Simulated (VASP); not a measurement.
A cell of Mg2Si (antifluorite) near equilibrium:

```yaml
crystal:
  lattice:
    - [0.00000, 3.16418, 3.16418]
    - [3.16418, 0.00000, 3.16418]
    - [3.16418, 3.16418, 0.00000]
  atoms:
    - { symbol: Mg, position: [0.25000, 0.25000, 0.25000] }
    - { symbol: Mg, position: [0.75000, 0.75000, 0.75000] }
    - { symbol: Si, position: [0.00000, 0.00000, 0.00000] }
```

Computed with r2SCAN meta-GGA, VASP's PBE PAW potentials (set 64) (plane waves; VASP 6.6.1).

```json
[
 {"run": "as it is", "ΔE (meV/atom)": "0.0", "σxx": "-0.02", "σyy": "-0.02", "σzz": "-0.02", "largest shear component, with its sign (GPa)": "0.00", "largest force (eV/Å)": "0.000", "gap (eV)": "0.44"},
 {"run": "after one change", "ΔE (meV/atom)": "63.1", "σxx": "9.21", "σyy": "9.21", "σzz": "9.21", "largest shear component, with its sign (GPa)": "0.00", "largest force (eV/Å)": "0.000", "gap (eV)": "0.28"}
]
```
Stress is in GPa, positive when the cell is compressed; gaps are those on the k-mesh, and 0.00 means metallic.

### Question
Which change was made?
A) biaxial strain of +0.5 % in the yz plane
B) isotropic strain of -4.0 %
C) biaxial strain of +1.0 % in the xz plane
D) isotropic strain of +1.5 %

### Answer
B, isotropic strain of -4.0 %

The compound is Mg2Si in the antifluorite structure.
